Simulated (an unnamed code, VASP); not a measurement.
# Cross-check of WSe2 between VASP and the unnamed code

One calculation is typed for both programs; each brings its own data sets. How far apart do they land? Of the first pair: The structure shown is the end of the unnamed-code relaxation below.

Method: plane waves, with VASP 6.6.1 beside it; PBEsol with D3(BJ), in the unnamed code.

## Step 1: Starting point

The cell holds 15 atoms: 5 W and 10 Se. Cell: a = 3.232 Å, b = 3.232 Å, c = 82.320 Å, α = 90.0°, β = 90.0°, γ = 120.0°. Vacuum lies along c.

## Step 2: unnamed code: relaxation, PBEsol with D3(BJ)

The unnamed code runs on its PAW soft_1 files.

This run makes the geometry at which the two programs are then compared.

The input, input.yaml:

```yaml
crystal:
  lattice:
    - [3.2324538662, 0.0, 0.0]
    - [-1.6162269331, 2.7993871647, 0.0]
    - [0.0, 0.0, 82.31991272]
  atoms:
    - { symbol: W, position: [0.3333333333, 0.6666666667, 0.1240742744] }
    - { symbol: Se, position: [0.6666666667, 0.3333333333, 0.1036423055] }
    - { symbol: Se, position: [0.6666666667, 0.3333333333, 0.1445148054] }
    - { symbol: W, position: [0.6666666667, 0.3333333333, 0.1995224813] }
    - { symbol: Se, position: [0.3333333333, 0.6666666667, 0.1791089809] }
    - { symbol: Se, position: [0.3333333333, 0.6666666667, 0.2199360481] }
    - { symbol: W, position: [0.3333333333, 0.6666666667, 0.2749031097] }
    - { symbol: Se, position: [0.6666666667, 0.3333333333, 0.2544904616] }
    - { symbol: Se, position: [0.6666666667, 0.3333333333, 0.2953157579] }
    - { symbol: W, position: [0.6666666667, 0.3333333333, 0.3502837381] }
    - { symbol: Se, position: [0.3333333333, 0.6666666667, 0.3298701714] }
    - { symbol: Se, position: [0.3333333333, 0.6666666667, 0.3706972386] }
    - { symbol: W, position: [0.3333333333, 0.6666666667, 0.425731945] }
    - { symbol: Se, position: [0.6666666667, 0.3333333333, 0.4052914141] }
    - { symbol: Se, position: [0.6666666667, 0.3333333333, 0.446163914] }
  periodic: [true, true, false]
kpoints:
  mp_grid: { grid: [9, 9, 1] }
hamiltonian:
  xc: pbesol
  dispersion: d3bj
  pseudopotentials: { kind: paw, paw: { folder: soft_1 }, xc_functional: pbe }
scf:
  occupations: { method: fixed }
output:
  forces: true
  stress: true
  eigenvalues: true
relax:
  adjacent_minimum: "off"
  f_tol: 0.001
  max_steps: 60
  cell: { stress_2d_tol: 0.002 }
```

Launch:

```sh
dft run input.yaml --threads 8 --pin off --max-ram 20480MiB --backend cpu --events-out ev --progress --plain --runs-dir out
```

Numbers of over 12 decimals in the logs are rounded to 6 here.

What it wrote:

```text
Engine: dft, aarch64-unknown-linux-gnu
Pseudopotentials: kind: paw
Pseudopotential: W, paw, valence charge 14, recommended cutoff 420 eV (normal), soft_1/W.paw
Pseudopotential: Se, paw, valence charge 16, recommended cutoff 420 eV (normal), soft_1/Se.paw
Functional definition: PBEsol
  exchange = pbesol_x
  correlation = pbesol_c
Crystal: 15 atoms, lattice volume = 744.904 Å³
Basis set: ecut = 420 eV, 14819 PW (Γ), exchange–correlation on 48×48×1152 points (8 copies of the dense FFT grid, shifted against one another)
Bands: 138, of which v1, the nominal top of the filled ones, is band 115 counted from 1 (114 counted from 0)
Symmetry: 12 space group operations
Space group: P-6m2 (ITA 187), of the structure as read, at distance tolerance 9.1e-5 Å
k-points: 12 of 81 (time reversal used)
Non-local potential: W, projectors of the file, l = 0: 3, l = 1: 2, l = 2: 2, l = 3: 1
Non-local potential: Se, projectors of the file, l = 0: 2, l = 1: 2, l = 2: 3, l = 3: 1
PAW form: soft (Blöchl's): semilocal exchange-correlation on the pseudo side does not see the compensation charge
PAW frozen core: W, regenerated for the run's functional, and the local potential with it (the file was generated under x = pbe(κ = 0.804, μ = 0.219515), c = pbe(β = 0.066725))
PAW frozen core: Se, regenerated for the run's functional, and the local potential with it (the file was generated under x = pbe(κ = 0.804, μ = 0.219515), c = pbe(β = 0.066725))
PAW one-centre angular grid: W, 590 points (default); XC on 64 Gauss nodes
PAW one-centre angular grid: Se, 590 points (default); XC on 64 Gauss nodes
Initial density: superposition of atomic densities (neutral atoms: chi_scale 0, normalization atom)
Initial wavefunctions: pseudopotential atomic-orbital guess
Functional: x = pbesol(κ = 0.804, μ = 0.123457), c = pbesol(β = 0.046)
iter 1 solved again at ethr=2.58e-3 eV; its pass at ethr=3.10e-3 eV (dr2=5.93e0 eV) is discarded
SCF iter   1: F=—  HF=-105546.996318 eV  |F-HF|=—  |Δ(HF+E_count)|=         —  Δρ=2.14e-2  dr2=5.98e0  ethr=2.58e-3  ⟨swp⟩=1.2  Hψ=8748  notcnv=0  defer=192
preconditioner: auto → Resta (q_TF=auto, 2.243 Å⁻¹)  ε∞=3.0  [insulator: Δε(μ)=0.942 eV  Ē_g=9.122 eV  n_scr=58 (ndim 8)  ℏωp=12.9 eV  f_vac=0.616  ε∞_Penn≈3.0  vacuum switching on, ρ_ref=6.0e-3 e/Å³]
SCF iter   2: F=—  HF=-105545.583002 eV  |F-HF|=—  |Δ(HF+E_count)|=    1.41e0  Δρ=1.22e-2  dr2=1.06e0  ethr=2.58e-3  ⟨swp⟩=3.0  Hψ=2270  notcnv=0  defer=219
SCF iter   3: F=—  HF=-105545.474937 eV  |F-HF|=—  |Δ(HF+E_count)|=   1.08e-1  Δρ=6.94e-3  dr2=1.20e0  ethr=4.61e-4  ⟨swp⟩=3.8  Hψ=3256  notcnv=0  defer=237
SCF iter   4: F=—  HF=-105545.301859 eV  |F-HF|=—  |Δ(HF+E_count)|=   1.73e-1  Δρ=2.01e-3  dr2=3.24e-2  ethr=4.61e-4  ⟨swp⟩=3.2  Hψ=2263  notcnv=0  defer=239
SCF iter   5: F=—  HF=-105545.310927 eV  |F-HF|=—  |Δ(HF+E_count)|=   9.07e-3  Δρ=1.13e-3  dr2=1.40e-1  ethr=1.41e-5  ⟨swp⟩=5.5  Hψ=4154  notcnv=0  defer=251
SCF iter   6: F=—  HF=-105545.300143 eV  |F-HF|=—  |Δ(HF+E_count)|=   1.08e-2  Δρ=4.25e-4  dr2=2.41e-3  ethr=1.41e-5  ⟨swp⟩=4.6  Hψ=2296  notcnv=0  defer=249
SCF iter   7: F=—  HF=-105545.299787 eV  |F-HF|=—  |Δ(HF+E_count)|=   3.56e-4  Δρ=1.81e-4  dr2=2.17e-3  ethr=1.05e-6  ⟨swp⟩=4.2  Hψ=3359  notcnv=0  defer=251
SCF iter   8: F=—  HF=-105545.299690 eV  |F-HF|=—  |Δ(HF+E_count)|=   9.74e-5  Δρ=9.31e-5  dr2=3.23e-4  ethr=9.44e-7  ⟨swp⟩=2.8  Hψ=2113  notcnv=0  defer=239
SCF iter   9: F=—  HF=-105545.299714 eV  |F-HF|=—  |Δ(HF+E_count)|=   2.37e-5  Δρ=4.32e-5  dr2=4.97e-5  ethr=1.41e-7  ⟨swp⟩=3.2  Hψ=2413  notcnv=0  defer=233
SCF iter  10: F=—  HF=-105545.299740 eV  |F-HF|=—  |Δ(HF+E_count)|=   2.69e-5  Δρ=1.86e-5  dr2=5.21e-6  ethr=2.16e-8  ⟨swp⟩=3.2  Hψ=2581  notcnv=0  defer=245
SCF iter  11: F=—  HF=-105545.299741 eV  |F-HF|=—  |Δ(HF+E_count)|=   8.50e-7  Δρ=6.99e-6  dr2=4.77e-7  ethr=2.26e-9  ⟨swp⟩=3.6  Hψ=2690  notcnv=0  defer=245
SCF iter  12: F=—  HF=-105545.299742 eV  |F-HF|=—  |Δ(HF+E_count)|=   4.95e-7  Δρ=4.40e-6  dr2=5.75e-7  ethr=4.35e-11  ⟨swp⟩=25.0  Hψ=13701  notcnv=0
SCF iter  13: F=-105545.299742 eV  HF=-105545.299742 eV  |F-HF|=6.62e-8  |Δ(HF+E_count)|=  5.68e-10  Δρ=1.90e-6  dr2=9.70e-8  ethr=4.35e-11  ⟨swp⟩=5.8  Hψ=7150  notcnv=0
SCF 1 converged in 13 iterations: F = -105545.299742 eV  dr2 = 9.70e-8
  greatest PAW one-centre occupation: 1.000 electrons in one spin orbital (limit 2), on the Se atom at site 8 (counted from 0), in its partial waves of l = 2
relax step   1: F+E_penalty+E_count = -105545.29974172 eV  Δ(F+E_penalty+E_count) = +0.000e0 eV  max|allowed force component| = 2.708e-4 eV/Å  Δτ_max = 0.0000 Å  P = -0.003 N/m  Ω = 744.904 Å³  fix = [c, alpha, beta]  reactions: c +0.000 N/m  (13 SCF iters, dr2 threshold 1.00e-7 eV, accepted)
Crystal: 15 atoms, lattice volume = 744.868 Å³
Initial density: handed on by an earlier stage of this run
[...]
E_closure    = -0.000000  (closes the sum)
  Σ components = -105545.299742   (vs F -105545.299742, Δ=0.00e0)
--- Forces (eV/Å), atoms counted from 1 ---
  atom   1  W      0.00000000    -0.00000000     0.00006254
  atom   2  Se    -0.00000000     0.00000000     0.00016838
  atom   3  Se    -0.00000000     0.00000000     0.00009926
  atom   4  W     -0.00000000     0.00000000    -0.00011719
  atom   5  Se     0.00000000    -0.00000000    -0.00001946
  atom   6  Se     0.00000000    -0.00000000    -0.00031633
  atom   7  W      0.00000000    -0.00000000     0.00000000
  atom   8  Se    -0.00000000     0.00000000     0.00035517
  atom   9  Se    -0.00000000     0.00000000    -0.00035517
  atom  10  W     -0.00000000     0.00000000     0.00011719
  atom  11  Se     0.00000000    -0.00000000     0.00031633
  atom  12  Se     0.00000000    -0.00000000     0.00001946
  atom  13  W      0.00000000    -0.00000000    -0.00006254
  atom  14  Se    -0.00000000     0.00000000    -0.00009926
  atom  15  Se    -0.00000000     0.00000000    -0.00016838
  max |Σ_I F_I| component: 9.48e-17 eV/Å
--- 2D stress c σ (N/m, compression-positive) ---
        0.001239       0.000000       0.000000
        0.000000       0.001239       0.000000
        0.000000       0.000000       0.000000
  P = ½ c Tr σ = 0.0012 N/m
--- Band table (eV; the first three rows and the last of 12) ---
  k-point 0: bands = [... 111 lower, -5.2259, -4.9655, -4.8022, -4.7172, -2.0452, -2.0452, -2.0449, -2.0449, ... 19 higher]
  k-point 1: bands = [... 111 lower, -5.3184, -5.1955, -5.1248, -5.0933, -2.5280, -2.4972, -2.4283, -2.3673, ... 19 higher]
  k-point 2: bands = [... 111 lower, -5.9726, -5.9699, -5.9498, -5.9432, -3.3995, -3.2568, -3.0435, -2.8155, ... 19 higher]
  k-point 11: bands = [... 111 lower, -5.2677, -5.1668, -5.0562, -4.9732, -3.2767, -3.2763, -3.2759, -3.2592, ... 19 higher]
  ° read free of the cell's end (the report's vacuum.weakly_bound_levels)
--- Relaxed structure (3 steps of the walk, 2 accepted, 1 SCFs on fresh bases) ---
  F+E_penalty+E_count = -105545.29974155 eV   max|allowed force component| = 3.552e-4 eV/Å   (the final SCF, on the basis selected at the relaxed cell)
  cell:  # Å, volume = 744.8918 Å³
    - [3.232428, 0.0, 0.0]
    - [-1.616214, 2.799365, 0.0]
    - [0.0, 0.0, 82.31991272]
  atoms:
    - { symbol: W, position: [0.333333, 0.666667, 0.124080] }
    - { symbol: Se, position: [0.666667, 0.333333, 0.103648] }
    - { symbol: Se, position: [0.666667, 0.333333, 0.144521] }
    - { symbol: W, position: [0.666667, 0.333333, 0.199529] }
    - { symbol: Se, position: [0.333333, 0.666667, 0.179115] }
    - { symbol: Se, position: [0.333333, 0.666667, 0.219942] }
    - { symbol: W, position: [0.333333, 0.666667, 0.274903] }
    - { symbol: Se, position: [0.666667, 0.333333, 0.254490] }
    - { symbol: Se, position: [0.666667, 0.333333, 0.295316] }
    - { symbol: W, position: [0.666667, 0.333333, 0.350278] }
    - { symbol: Se, position: [0.333333, 0.666667, 0.329864] }
    - { symbol: Se, position: [0.333333, 0.666667, 0.370691] }
    - { symbol: W, position: [0.333333, 0.666667, 0.425726] }
    - { symbol: Se, position: [0.666667, 0.333333, 0.405285] }
    - { symbol: Se, position: [0.666667, 0.333333, 0.446159] }
```

The job ended after 4.8 min (8 threads of Arm Neoverse N1, shared host; peak memory 4.1 GiB).

(Part 1 of 3 ends here.)

[Lines on the potential files, build, host, timing and source positions are cut from VASP's logs without a mark.]

[Logs are printed without paths, hosts, clocks, repeated set-up lines and the standing remarks that a program may print on its own settings, such as how far it seeks lower states.]

[Hosts, paths, dates, database ids (printed as entryN), source tags and the programs' standing remarks are cut or masked in the printed files.]

[VASP runs that did not converge can be left out without a line of their own.]
